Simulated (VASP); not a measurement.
Level of theory: PBEsol GGA, VASP's PBE PAW potentials (set 64) (plane waves; VASP).

VASP input:

File KPOINTS:
```
k-points along high-symmetry lines
15
Line-mode
Reciprocal
  0.000000   0.000000   0.000000 ! GAMMA
  0.000000   0.500000   0.000000 ! X

  0.000000   0.500000   0.000000 ! X
  0.500000   0.500000   0.000000 ! M

  0.500000   0.500000   0.000000 ! M
  0.000000   0.000000   0.000000 ! GAMMA

  0.000000   0.000000   0.000000 ! GAMMA
  0.500000   0.500000   0.500000 ! R

  0.500000   0.500000   0.500000 ! R
  0.000000   0.500000   0.000000 ! X

  0.500000   0.500000   0.500000 ! R
  0.500000   0.500000   0.000000 ! M
```

POSCAR:
```
NbAs
1
    3.1809534488     0.0000000000     0.0000000000
    0.0000000000     3.1809534488     0.0000000000
    0.0000000000     0.0000000000     3.1809534488
Nb As
1 1
Direct
  0.0000000000   0.0000000000   0.0000000000
  0.5000000000   0.5000000000   0.5000000000
```

**INCAR**
```
# general
SYSTEM =NbAs
PREC   =Accurate
ENCUT  =400
LREAL  =F   # projection in real space or not
LASPH  =T   # aspherical one-centre terms
ICHARG =11   # fixed density

# electronic loop
EDIFF  =1E-7
NELM   =100
ALGO   =Normal
LMAXMIX=4

# smearing
ISMEAR =0
SIGMA  =0.05   # width (eV)

# functional
GGA    =PS

# output
LWAVE  =F
LCHARG =F
LORBIT =11
```

POTCAR, in this order: Nb_sv As (PBE.64 set). Program: vasp_std. Read from the step before: CHGCAR.

What VASP printed:

OSZICAR:
```
       N       E                     dE             d eps       ncg     rms          rms(c)
DAV:   1     0.119114796923E+03    0.11911E+03   -0.85614E+03  2340   0.112E+03
DAV:   2    -0.107813433893E+02   -0.12990E+03   -0.12537E+03  2950   0.376E+02
DAV:   3    -0.166997518442E+02   -0.59184E+01   -0.55903E+01  3648   0.630E+01
DAV:   4    -0.169263918180E+02   -0.22664E+00   -0.22503E+00  3189   0.123E+01
DAV:   5    -0.169382451356E+02   -0.11853E-01   -0.11845E-01  3905   0.214E+00
DAV:   6    -0.169384269884E+02   -0.18185E-03   -0.18185E-03  3136   0.210E-01
DAV:   7    -0.169384287545E+02   -0.17661E-05   -0.17662E-05  3384   0.219E-02
DAV:   8    -0.169384287920E+02   -0.37538E-07   -0.37498E-07  2558   0.309E-03
   1 F= -.16938429E+02 E0= -.16937528E+02  d E =-.180167E-02
```

### OUTCAR
```
 val. band max:       11.1293922257   @ k =   0.3214   0.5000   0.3214

 cond. band min:      11.1556626876   @ k =   0.3571   0.3571   0.0000



 k-point     1 :       0.0000    0.0000    0.0000
  band No.  band energies     occupation
      1     -44.1871      2.00000
      2     -20.1403      2.00000
      3     -20.1403      2.00000
      4     -20.1403      2.00000
      5      -3.0095      2.00000
      6       7.9401      2.00000
      7       7.9401      2.00000
      8      11.2749      0.00054
      9      11.2749      0.00054
     10      11.2749      0.00054
     11      12.6586      0.00000
     12      12.6586      0.00000
     13      12.6586      0.00000

 k-point     2 :       0.0000    0.0357    0.0000
  band No.  band energies     occupation
      1     -44.1867      2.00000
      2     -20.1459      2.00000
      3     -20.1398      2.00000
      4     -20.1398      2.00000
      5      -2.9899      2.00000
      6       7.9139      2.00000
      7       7.9497      2.00000
      8      11.1748      0.53053
      9      11.1748      0.53053
     10      11.2238      0.04395
     11      12.6622      0.00000
     12      12.7703      0.00000
     13      12.7703      0.00000

 k-point     3 :       0.0000    0.0714    0.0000
  band No.  band energies     occupation
      1     -44.1854      2.00000
      2     -20.1619      2.00000
      3     -20.1384      2.00000
      4     -20.1384      2.00000
      5      -2.9311      2.00000
      6       7.8258      2.00000
      7       7.9781      2.00000
      8      10.9383      2.00000
      9      10.9383      2.00000
     10      11.1052      1.81991
     11      12.6729      0.00000
     12      13.0423      0.00000
     13      13.0423      0.00000

 k-point     4 :       0.0000    0.1071    0.0000
  band No.  band energies     occupation
      1     -44.1835      2.00000
      2     -20.1874      2.00000
      3     -20.1359      2.00000
      4     -20.1359      2.00000
...
```

The density is held fixed in this step, so its total energy and stress have no physical meaning. The occupations come from the k-points on this path alone. Bands cross the Fermi level, so this is a metal: the printed valence band maximum and conduction band minimum are only the sampled levels next to the Fermi level, not the edges of a gap.

The structure was generated: NbAs was put into the CsCl type type (Pm-3m), which need not be its known phase. It was relaxed first, which changed the volume by -35 %.
